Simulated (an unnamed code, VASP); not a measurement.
## Cross-check of Pt (free-standing triangular Pt monolayer, spacing 2.603 A) between VASP and the unnamed code

Aim: how closely do two programs agree when they are given the same cell, functional and k mesh? The cell is taken from a series of runs on this material, whose earlier steps may have relaxed, scaled, displaced or heated it; both programs get it as it stands.

Calculated with the unnamed code; plane waves, with VASP 6.6.1 beside it; PBE.

## (1) Starting point

The cell holds 1 atom: 1 Pt. Its edges and angles: a = 2.910 Å, b = 2.910 Å, c = 14.000 Å, α = 90.0°, β = 90.0°, γ = 120.0°. As first built, before any earlier steps moved the atoms or strained the cell (in the runner's words): model lattice. Vacuum lies along c.

## (2) the unnamed code: single point, PBE, pair 1

The unnamed code runs on its PAW soft_1 files.

A single point takes one fixed geometry, so differences don't come from the geometry; what else differs is listed under the comparison.

File input.yaml:

```yaml
crystal:
  lattice:
    - [2.91024247, 0.0, 0.0]
    - [-1.45512124, 2.52034377, 0.0]
    - [0.0, 0.0, 14.0]
  atoms:
    - { symbol: Pt, position: [0.0, 0.0, 0.5], spin: 0.6 }
magnetization:
  spin_polarized: true
kpoints:
  mp_grid: { grid: [26, 26, 1] }
hamiltonian:
  xc: pbe
  pseudopotentials: { kind: paw, paw: { folder: soft_1 } }
scf:
  occupations: { method: fermi_dirac, width: 0.05 }
  max_iter: 120
  convergence: { dr2_threshold: 1.0e-08 }
  lower_state_search: "off"
basis:
  ecutwfc: 420.0
output:
  stress: true
```

On the command line:

```bash
> dft run input.yaml --threads 1 --pin off --max-ram 2560MiB --backend cpu --events-out ev --progress --plain --runs-dir out
```

Numbers of over 12 decimals in the logs are rounded to 6 here.

The program printed:

```text
Warning: crystal.lattice misses the space group found at crystal.symmetry.tolerance 1.0e-5 in a digit that the deck types, which is why this is a warning: making the lattice exact moves one of its numbers by a whole unit of that number's last typed decimal, or more. The operation that it misses by the most changes a squared length by the fraction 9.83e-8. The run uses the lattice that is a stretch of the typed one, w [...]
Warning: output.stress: scf.convergence.dr2_threshold = 1e-8 eV is looser than the 1e-10 eV advised for a printed stress (1e-10 eV for each atom of the cell: 1). What an SCF threshold leaves in a stress goes as its square root, and in the free energy as the threshold itself, and one threshold admits the most on a small cell: [figures from the program's tests cut] Set scf.convergence.dr2_threshold to 1e-10 eV or tighter. The threshold is an SCF's pass mark: one that does not reach it within its budget of iterations ends unconverged, or closes short of it on a stop that the run arms, and scf.convergence.dr2_threshold's page says what that costs each kind of run
Engine: dft, x86_64-unknown-linux-gnu
Pseudopotentials: kind: paw
Pseudopotential: Pt, paw, valence charge 18, recommended cutoff 420 eV (normal), soft_1/Pt.paw
Functional definition: PBE
  parameter kappa = 0.804
  parameter beta = 0.066725
  exchange = pbe_x(kappa = kappa, mu = beta*pi^2/3)
  correlation = pbe_c(beta = beta)
Crystal: 1 atoms, lattice volume = 102.687 Å³
Basis set: ecut = 420 eV, 2015 PW (Γ)
Bands: 14, of which v1, the nominal top of the filled ones, is band 9 counted from 1 (8 counted from 0)
Symmetry: 24 space group operations
Space group: P6/mmm (ITA 191), of the structure as read, at distance tolerance 4.7e-5 Å
Magnetic group: BNS 191.233 (UNI 1463), of the structure as read, at distance tolerance 4.7e-5 Å
k-points: 70 of 676
Non-local potential: Pt, projectors of the file, l = 0: 3, l = 1: 2, l = 2: 2, l = 3: 1
PAW form: soft (Blöchl's): semilocal exchange-correlation on the pseudo side does not see the compensation charge
PAW one-centre angular grid: Pt, 590 points (default); XC on 64 Gauss nodes
Initial density: superposition of atomic densities (neutral atoms: chi_scale 0, normalization atom)
Starting moments: Σ|m| = 0.6 μB on 1 of 1 site
Initial wavefunctions: pseudopotential atomic-orbital guess
Functional: x = pbe(κ = 0.804, μ = 0.219515), c = pbe(β = 0.066725)
SCF iter   1: F=—  HF=-12523.531476 eV  |F-HF|=—  |Δ(HF+E_count)|=         —  Δρ=2.39e-2 (↑2.39e-2 ↓1.60e-2)  dr2=1.45e0  dr2_m=5.62e-2  M=0.360 μB ∫|m|=0.371 μB  β_m=0.30  ethr=3.10e-3  ⟨swp⟩=6.0  Hψ=10840  notcnv=0
preconditioner: auto → LDOS  [metal: Δε(μ)=0.029 eV  Ē_g=8.154 eV  σ=0.050 eV  W_gap=0.14  n_scr=8 (ndim 8)  ℏωp=11.6 eV  f_vac=0.703  D(μ)=1.83/eV (n_scr^D=8)]
spin=Collinear: LDOS preconditioning applied to the charge; magnetization (m = ρ↑ − ρ↓) channel mixes plain (no charge-response kernel on spin).
SCF iter   2: F=—  HF=-12523.222833 eV  |F-HF|=—  |Δ(HF+E_count)|=   3.09e-1  Δρ=1.25e-2 (↑1.25e-2 ↓8.80e-3)  dr2=3.25e-1  dr2_m=2.94e-2  M=0.357 μB ∫|m|=0.367 μB  β_m=0.30  ethr=3.10e-3  ⟨swp⟩=3.0  Hψ=4414  notcnv=0  defer=62
SCF iter   3: F=—  HF=-12523.151205 eV  |F-HF|=—  |Δ(HF+E_count)|=   7.16e-2  Δρ=5.47e-3 (↑2.88e-3 ↓5.47e-3)  dr2=1.77e-2  dr2_m=1.06e-2  M=0.407 μB ∫|m|=0.412 μB  β_m=0.30  ethr=1.80e-3  ⟨swp⟩=2.1  Hψ=3087  notcnv=0  defer=62
SCF iter   4: F=—  HF=-12523.164425 eV  |F-HF|=—  |Δ(HF+E_count)|=   1.32e-2  Δρ=3.34e-3 (↑3.34e-3 ↓2.68e-3)  dr2=5.83e-3  dr2_m=7.12e-3  M=0.384 μB ∫|m|=0.392 μB  β_m=0.30  ethr=9.84e-5  ⟨swp⟩=2.8  Hψ=3949  notcnv=0  defer=60
SCF iter   5: F=—  HF=-12523.166489 eV  |F-HF|=—  |Δ(HF+E_count)|=   2.06e-3  Δρ=2.02e-3 (↑2.02e-3 ↓1.95e-3)  dr2=1.83e-4  dr2_m=3.57e-3  M=0.390 μB ∫|m|=0.398 μB  β_m=1.00  ethr=3.24e-5  ⟨swp⟩=2.2  Hψ=3300  notcnv=0  defer=60
SCF iter   6: F=—  HF=-12523.168734 eV  |F-HF|=—  |Δ(HF+E_count)|=   2.24e-3  Δρ=5.06e-4 (↑3.29e-4 ↓5.06e-4)  dr2=7.69e-5  dr2_m=1.46e-4  M=0.393 μB ∫|m|=0.404 μB  β_m=1.00  ethr=1.01e-6  ⟨swp⟩=2.3  Hψ=3922  notcnv=0  defer=60
SCF iter   7: F=—  HF=-12523.168930 eV  |F-HF|=—  |Δ(HF+E_count)|=   1.96e-4  Δρ=3.24e-4 (↑1.49e-4 ↓3.24e-4)  dr2=1.52e-5  dr2_m=4.69e-5  M=0.401 μB ∫|m|=0.412 μB  β_m=1.00  ethr=4.27e-7  ⟨swp⟩=2.5  Hψ=3885  notcnv=0  defer=61
SCF iter   8: F=—  HF=-12523.169026 eV  |F-HF|=—  |Δ(HF+E_count)|=   9.56e-5  Δρ=1.43e-4 (↑1.29e-4 ↓1.43e-4)  dr2=1.26e-5  dr2_m=1.46e-5  M=0.405 μB ∫|m|=0.416 μB  β_m=1.00  ethr=8.45e-8  ⟨swp⟩=2.0  Hψ=3345  notcnv=0  defer=61
SCF iter   9: F=—  HF=-12523.169069 eV  |F-HF|=—  |Δ(HF+E_count)|=   4.30e-5  Δρ=1.09e-4 (↑7.76e-5 ↓1.09e-4)  dr2=9.37e-7  dr2_m=7.61e-6  M=0.409 μB ∫|m|=0.420 μB  β_m=1.00  ethr=7.00e-8  ⟨swp⟩=2.3  Hψ=3079  notcnv=0  defer=61
SCF iter  10: F=—  HF=-12523.169098 eV  |F-HF|=—  |Δ(HF+E_count)|=   2.97e-5  Δρ=5.92e-5 (↑5.92e-5 ↓5.22e-5)  dr2=5.23e-8  dr2_m=2.89e-6  M=0.411 μB ∫|m|=0.423 μB  β_m=1.00  ethr=5.21e-9  ⟨swp⟩=2.5  Hψ=3501  notcnv=0  defer=61
SCF iter  11: F=—  HF=-12523.169112 eV  |F-HF|=—  |Δ(HF+E_count)|=   1.39e-5  Δρ=4.72e-5 (↑3.35e-5 ↓4.72e-5)  dr2=2.26e-7  dr2_m=1.42e-6  M=0.413 μB ∫|m|=0.424 μB  β_m=0.30  ethr=5.56e-11  ⟨swp⟩=6.0  Hψ=7708  notcnv=0
Mixer restart at iter 11: flushing history
spin-set hold released at iteration 11 (site moments contracting): the magnetisation degrees of freedom join the quasi-Newton model from the next iteration; the mixer history was flushed
SCF iter  12: F=—  HF=-12523.169120 eV  |F-HF|=—  |Δ(HF+E_count)|=   7.85e-6  Δρ=4.40e-5 (↑3.23e-5 ↓4.40e-5)  dr2=1.26e-7  dr2_m=1.31e-6  M=0.413 μB ∫|m|=0.425 μB  β_m=0.65  ethr=2.91e-10  ⟨swp⟩=2.0  Hψ=3189  notcnv=0  defer=61
SCF iter  13: F=—  HF=-12523.169129 eV  |F-HF|=—  |Δ(HF+E_count)|=   9.22e-6  Δρ=2.98e-5 (↑2.53e-5 ↓2.98e-5)  dr2=3.21e-8  dr2_m=6.97e-7  M=0.415 μB ∫|m|=0.426 μB  β_m=0.82  ethr=2.91e-10  ⟨swp⟩=3.1  Hψ=3636  notcnv=0  defer=61
SCF iter  14: F=—  HF=-12523.169130 eV  |F-HF|=—  |Δ(HF+E_count)|=   8.34e-7  Δρ=1.31e-5 (↑9.45e-6 ↓1.31e-5)  dr2=1.09e-7  dr2_m=9.00e-8  M=0.416 μB ∫|m|=0.428 μB  β_m=0.84  ethr=5.56e-11  ⟨swp⟩=6.0  Hψ=7457  notcnv=0
SCF iter  15: F=—  HF=-12523.169130 eV  |F-HF|=—  |Δ(HF+E_count)|=   1.37e-7  Δρ=5.66e-6 (↑5.66e-6 ↓3.25e-6)  dr2=2.10e-8  dr2_m=1.37e-8  M=0.417 μB ∫|m|=0.429 μB  β_m=0.81  ethr=1.79e-10  ⟨swp⟩=2.4  Hψ=3316  notcnv=0  defer=61
iter 16 did not close the SCF: its close was put off for a magnetic moment that had not settled (scf_convergence_deferred on its scf_iter line)
SCF iter  16: F=-12523.169130 eV  HF=-12523.169130 eV  |F-HF|=1.46e-9  |Δ(HF+E_count)|=   7.61e-9  Δρ=1.25e-6 (↑1.07e-6 ↓1.25e-6)  dr2=2.46e-10  dr2_m=1.20e-9  M=0.417 μB ∫|m|=0.429 μB  β_m=0.90  ethr=5.56e-11  ⟨swp⟩=4.7  Hψ=6029  notcnv=0
SCF iter  17: F=-12523.169130 eV  HF=-12523.169130 eV  |F-HF|=2.95e-10  |Δ(HF+E_count)|=   1.38e-9  Δρ=5.14e-7 (↑3.36e-7 ↓5.14e-7)  dr2=4.17e-10  dr2_m=6.68e-11  M=0.417 μB ∫|m|=0.429 μB  ethr=1.37e-12  ⟨swp⟩=1.5  Hψ=6271  notcnv=0
SCF 1 converged in 17 iterations: F = -12523.169130 eV  dr2 = 4.17e-10
  greatest PAW one-centre occupation: 1.000 electrons in one spin orbital (limit 2), on the Pt atom at site 0 (counted from 0), in its partial waves of l = 0
SCF converged after 17 iterations
Magnetization: 0.4173 μB (9.2087 up, 8.7913 down)
Absolute magnetization: 0.4288 μB (∫|ρ↑−ρ↓|, with the PAW one-centre terms)
Spin contamination: 0.0018 ħ² per cell (⟨S²⟩ above its minimum at these occupations)
Per-site moments (μB) at R_I (Å): [(0.404800, 1.200475)]
Free energy (F): -12523.169130 eV
Harris-Foulkes:  -12523.169130 eV  (|F-HF|=2.95e-10)
Internal energy: -12523.146943 eV  (E = F + TS)
E sigma→0 (E₀):  -12523.158037 eV
Entropy (-TS):   -0.022187 eV (-22.187 meV/atom)
Fermi energy:    -2.297526 eV
--- Per-component energies (eV) ---
  E_band       = -558.933236
  E_kinetic    = 591.406540
  E_local      = -9012.658599  (includes V_loc(G=0)·N_el)
  E_nonlocal   = 204.102762
  E_hartree    = 4120.933042
  E_xc         = -228.522115
  E_vxc        = -266.016224  (∫ρ·V_xc dr)
  E_paw        = -9483.754240  (= ΣΔE_a)
  E_vpaw       = -317.633645  (= ΣTr[D̂ρ^β])
  E_aug_tail   = 0.001077  (compensation charges beyond the density's cutoff)
  E_ewald      = 1285.344591
  E_smearing   = -0.022187  (= −TS)
  E_closure    = -0.000000  (closes the sum)
  Σ components = -12523.169130   (vs F -12523.169130, Δ=0.00e0)
--- Stress (GPa, compression-positive) ---
       -8.161721       0.000000       0.000000
        0.000000      -8.161721       0.000000
        0.000000       0.000000      -0.000242
  P = ⅓ Tr σ = -5.4412 GPa (-54.412 kbar)
```

It took 31 s on 1 thread of Intel Xeon at 2.50GHz (Skylake/Cascade Lake), shared host; peak memory 0.45 GiB.

## (3) VASP: single point, PBE, pair 1

The same cell, functional, mesh and smearing now go to VASP, with its own data sets.

Lines of VASP's logs that name or quote its potential files are left out.

File INCAR:

```
SYSTEM = Pt
PREC = Accurate
ENCUT = 500
EDIFF = 1E-06
NELM = 200
ISMEAR = -1
SIGMA = 0.05
LREAL = .FALSE.
ALGO = Normal
GGA = PE
NBANDS = 12
ISPIN = 2
MAGMOM = 0.4
LASPH = .TRUE.
LMAXMIX = 4
LORBIT = 11
LWAVE = .FALSE.
LCHARG = .FALSE.
ISIF = 2
GGA_COMPAT = .FALSE.
KPAR = 2
```

File POSCAR:

```
Pt
1.0
    2.9102424700      0.0000000000      0.0000000000
   -1.4551212400      2.5203437700      0.0000000000
    0.0000000000      0.0000000000     14.0000000000
Pt
1
Direct
    0.0000000000      0.0000000000      0.5000000000
```

File KPOINTS:

```
Automatic mesh
0
Gamma
26 26 1
0 0 0
```

PAW data sets: Pt (PBE family, release 64).

On the command line:

```bash
> mpirun -np 2 vasp_std
```

The program printed:

```text
[banner, memory and clock lines left out]
running    2 mpi-ranks, on    1 nodes
 distrk:  each k-point on    1 cores,    2 groups
 distr:  one band on    1 cores,    1 groups

 POSCAR found type information on POSCAR Pt
 POSCAR found :  1 types and       1 ions
 LDA part: xc-table for (Slater+PW92), standard interpolation
 POSCAR, INCAR and KPOINTS ok, starting setup
 FFT: planning ... GRIDC
 FFT: planning ... GRID_SOFT
 FFT: planning ... GRID
 WAVECAR not read
 entering main loop
       N       E                     dE             d eps       ncg     rms          rms(c)
DAV:   1     0.498977763575E+02    0.49898E+02   -0.32716E+03  3360   0.561E+02
DAV:   2    -0.277348929676E+01   -0.52671E+02   -0.45979E+02  4352   0.114E+02
DAV:   3    -0.493598915265E+01   -0.21625E+01   -0.21041E+01  3912   0.252E+01
DAV:   4    -0.494983371834E+01   -0.13845E-01   -0.13840E-01  3916   0.233E+00
DAV:   5    -0.495010857917E+01   -0.27486E-03   -0.27486E-03  3876   0.331E-01    0.492E+00
DAV:   6    -0.454530731534E+01    0.40480E+00   -0.18109E+00  3668   0.739E+00    0.285E+00
DAV:   7    -0.453344043936E+01    0.11867E-01   -0.28645E-02  3524   0.854E-01    0.175E+00
DAV:   8    -0.454788699880E+01   -0.14447E-01   -0.13726E-02  3600   0.586E-01    0.338E-01
DAV:   9    -0.454525259875E+01    0.26344E-02   -0.13228E-03  3548   0.180E-01    0.151E-01
DAV:  10    -0.454299782093E+01    0.22548E-02   -0.74917E-04  3480   0.111E-01    0.966E-02
DAV:  11    -0.454350957151E+01   -0.51175E-03   -0.38306E-05  3644   0.391E-02    0.713E-02
DAV:  12    -0.454696710201E+01   -0.34575E-02   -0.18507E-04  3432   0.664E-02    0.436E-02
DAV:  13    -0.455140318749E+01   -0.44361E-02   -0.11381E-04  3512   0.411E-02    0.233E-02
DAV:  14    -0.455298637059E+01   -0.15832E-02   -0.50843E-05  3496   0.262E-02    0.145E-02
DAV:  15    -0.455340598304E+01   -0.41961E-03   -0.36049E-05  3528   0.216E-02    0.497E-03
DAV:  16    -0.455350554985E+01   -0.99567E-04   -0.12772E-05  3524   0.118E-02    0.312E-03
DAV:  17    -0.455351769996E+01   -0.12150E-04   -0.55612E-07  3492   0.290E-03    0.919E-04
DAV:  18    -0.455354075232E+01   -0.23052E-04   -0.62125E-07  3604   0.236E-03    0.141E-03
DAV:  19    -0.455354158303E+01   -0.83071E-06   -0.57605E-08  3468   0.103E-03
   1 F= -.45535416E+01 E0= -.45419119E+01  d E =-.232593E-01  mag=     0.4384
```

OUTCAR, selected parts (step 3):

```text
ion  position               nearest neighbor table
   1  0.000  0.000  0.500-

  LATTYP: Found a hexagonal cell.
 ALAT       =     2.9102424700
 C/A-ratio  =     4.8105957302

 Subroutine GETGRP returns: Found 24 space group operations
 (whereof 24 operations were pure point group operations)

The static configuration has the point symmetry D_6h.

 Found     70 irreducible k-points:

   k-points           NKPTS =     70   k-points in BZ     NKDIM =     70   number of bands    NBANDS=     12

   dimension x,y,z NGX =    24 NGY =   24 NGZ =  108
   dimension x,y,z NGXF=    48 NGYF=   48 NGZF=  216

   ENCUT  =  500.0 eV  36.75 Ry    6.06 a.u.   5.31  5.31 25.53*2*pi/ulx,y,z

   NELECT =      10.0000    total number of electrons

 k-points in reciprocal lattice and weights: Automatic mesh
   0.00000000  0.00000000  0.00000000       0.001
   0.03846154 -0.00000000  0.00000000       0.009
   0.07692308 -0.00000000  0.00000000       0.009
   0.11538462 -0.00000000  0.00000000       0.009
   0.15384615 -0.00000000  0.00000000       0.009
   0.19230769 -0.00000000  0.00000000       0.009
   0.23076923 -0.00000000  0.00000000       0.009
   0.26923077  0.00000000  0.00000000       0.009
   0.30769231 -0.00000000  0.00000000       0.009
[...]
0.30769231  0.30769231  0.00000000       0.009
   0.34615385  0.30769231  0.00000000       0.009

 average (electrostatic) potential at core
       1 -76.8435

 E-fermi :  -4.0815

 spin component 1
 k-point     1 :       0.0000    0.0000    0.0000
  band No.  band energies     occupation
    ...
      2      -6.1346      1.00000
      3      -6.1346      1.00000
      4      -5.3364      1.00000
      5      -4.1282      0.71762
      6      -4.1282      0.71762
      7      -1.4914      0.00000
      8       2.2081      0.00000
      9       3.2325      0.00000
     10       3.8168      0.00000
     11       6.6687      0.00000
    ...

 k-point     2 :       0.0385   -0.0000    0.0000
  band No.  band energies     occupation
    ...
      2      -6.1556      1.00000
      3      -6.1034      1.00000
      4      -5.3236      1.00000
      5      -4.2000      0.91438
      6      -4.1353      0.74556
      7      -1.4008      0.00000
      8       2.2415      0.00000
      9       3.2728      0.00000
     10       3.8494      0.00000
     11       6.7097      0.00000
    ...

 k-point     3 :       0.0769   -0.0000    0.0000
  band No.  band energies     occupation
    ...
      2      -6.2145      1.00000
      3      -6.0106      1.00000
      4      -5.2857      1.00000
      5      -4.3894      0.99789
      6      -4.1561      0.81639
      7      -1.1539      0.00000
      8       2.3417      0.00000
      9       3.3930      0.00000
     10       3.9471      0.00000
     11       6.8323      0.00000
    ...

 k-point     4 :       0.1154   -0.0000    0.0000
  band No.  band energies     occupation
    ...
      2      -6.2978      1.00000
      3      -5.8590      1.00000
      4      -5.2241      1.00000
      5      -4.6467      0.99999
      6      -4.1893      0.89623
      7      -0.7984      0.00000
      8       2.5087      0.00000
      9       3.5915      0.00000
     10       4.1101      0.00000
     11       7.0347      0.00000
    ...

 k-point     5 :       0.1538   -0.0000    0.0000
  band No.  band energies     occupation
    ...
      2      -6.3799      1.00000
      3      -5.6531      1.00000
      4      -5.1413      1.00000
      5      -4.9314      1.00000
      6      -4.2327      0.95363
      7      -0.3710      0.00000
      8       2.7425      0.00000
      9       3.8656      0.00000
     10       4.3384      0.00000
     11       7.3140      0.00000
    ...

 k-point     6 :       0.1923   -0.0000    0.0000
  band No.  band energies     occupation
    ...
      2      -6.4131      1.00000
      3      -5.3998      1.00000
      4      -5.2179      1.00000
      5      -5.0405      1.00000
      6      -4.2835      0.98270
      7       0.1071      0.00000
      8       3.0432      0.00000
      9       4.2119      0.00000
     10       4.6324      0.00000
     11       7.6659      0.00000
    ...

  Total       -5.2148013     -5.2148007     -0.0122767      0.0000000      0.0000000      0.0000000
  in kB      -81.3638245    -81.3638154     -0.1915470      0.0000002      0.0000000      0.0000000
  external PRESSURE =     -54.3063956 kB  Pullay stress =       0.0000000 kB

  energy-cutoff  :      500.00
  volume of cell :      102.69
      direct lattice vectors                 reciprocal lattice vectors
     2.910242470  0.000000000  0.000000000     0.343613981  0.198385636  0.000000000
    -1.455121240  2.520343770  0.000000000     0.000000000  0.396771271  0.000000000
     0.000000000  0.000000000 14.000000000     0.000000000  0.000000000  0.071428571

 POSITION                                       TOTAL-FORCE (eV/Angst)
 -----------------------------------------------------------------------------------
      0.00000      0.00000      7.00000         0.000000      0.000000      0.000000
 -----------------------------------------------------------------------------------
    total drift:                               -0.000000     -0.000000      0.000000

  FREE ENERGIE OF THE ION-ELECTRON SYSTEM (eV)
  ---------------------------------------------------
  free  energy   TOTEN  =        -4.5535415830 eV

  energy  without entropy=       -4.5302822898  energy(sigma->0) =       -4.54191194

 total charge
# of ion       s       p       d       tot
------------------------------------------
    1        0.607   0.235   7.905   8.747

 magnetization (x)
# of ion       s       p       d       tot
------------------------------------------
    1        0.005  -0.002   0.429   0.432

[... 6 further parts left out ...]
```

## (4) Differences

Known differences besides the potentials themselves: VASP starts from the moments at which the unnamed code ended; the data sets hold 18 valence electrons in the unnamed code (on its PAW soft_1 files) and 10 in VASP; the cutoff is 420 eV in the unnamed code and 500 eV in VASP; site moments are counted in spheres of each program's own size. Total energies have different zeros and are not compared.

The two programs side by side:

```tsv
quantity	unnamed code	VASP	difference
pressure (GPa)	-5.44	-5.43	-0.01
total moment (μB)	0.42	0.44	-0.02
moment on Pt1 (μB)	0.41	0.43	-0.03
```

Where the cell holds vacuum, a pressure given here is an average over it and none of the material.

## (5) the unnamed code: single point, PBE, pair 2

With cell and atoms fixed, the geometry can't cause a difference; cores, projectors, grids and the points listed under the comparison can.

The cell is taken from a series of runs on this material, whose earlier steps may have relaxed, scaled, displaced or heated it; both programs get it as it stands.

Changes to input.yaml since step 2:

```diff
@@ -6,3 +6,3 @@
   atoms:
-    - { symbol: Pt, position: [0.0, 0.0, 0.5], spin: 0.6 }
+    - { symbol: Pt, position: [0.0, 0.0, 0.5], spin: 0.18 }
 magnetization:
```

On the command line:

```bash
> dft run input.yaml --threads 1 --pin off --max-ram 2560MiB --backend cpu --events-out ev --progress --plain --runs-dir out
```

The program printed:

```text
[...]
Crystal: 1 atoms, lattice volume = 102.687 Å³
Basis set: ecut = 420 eV, 2015 PW (Γ)
Bands: 14, of which v1, the nominal top of the filled ones, is band 9 counted from 1 (8 counted from 0)
Symmetry: 24 space group operations
[...]
k-points: 70 of 676
[...]
Internal energy: -12523.146943 eV  (E = F + TS)
E sigma→0 (E₀):  -12523.158037 eV
Entropy (-TS):   -0.022187 eV (-22.187 meV/atom)
Fermi energy:    -2.297510 eV
[...]
--- Stress (GPa, compression-positive) ---
       -8.161728       0.000000       0.000000
        0.000000      -8.161728       0.000000
        0.000000       0.000000      -0.000251
  P = ⅓ Tr σ = -5.4412 GPa (-54.412 kbar)
[key lines of the parts left out:]
SCF converged after 29 iterations
Magnetization: 0.4173 μB (9.2087 up, 8.7913 down)
Free energy (F): -12523.169130 eV
```

Wall time 57 s (1 thread of Intel Xeon at 2.50GHz (Skylake/Cascade Lake), shared host); peak memory 0.44 GiB.

## (6) VASP: single point, PBE, pair 2

The same cell, functional, mesh and smearing now go to VASP, with its own data sets.

INCAR is that of step 3.

POSCAR is that of step 3.

KPOINTS is that of step 3.

On the command line:

```bash
> mpirun -np 2 vasp_std
```

The program printed:

```text
[... set-up lines as in an earlier step ...]
 entering main loop
       N       E                     dE             d eps       ncg     rms          rms(c)
[... 19 cycles as in an earlier step ...]
   1 F= -.45535416E+01 E0= -.45419119E+01  d E =-.232593E-01  mag=     0.4384
```

[end of part 1 of 2]

[Lines on the potential files, build, host, timing and source positions are cut from VASP's logs without a mark.]

[Logs are printed without paths, hosts, clocks, repeated set-up lines and the standing remarks that a program may print on its own settings, such as how far it seeks lower states.]

[Hosts, paths, dates, database ids (printed as entryN), source tags and the programs' standing remarks are cut or masked in the printed files.]

[VASP runs that did not converge can be left out without a line of their own.]
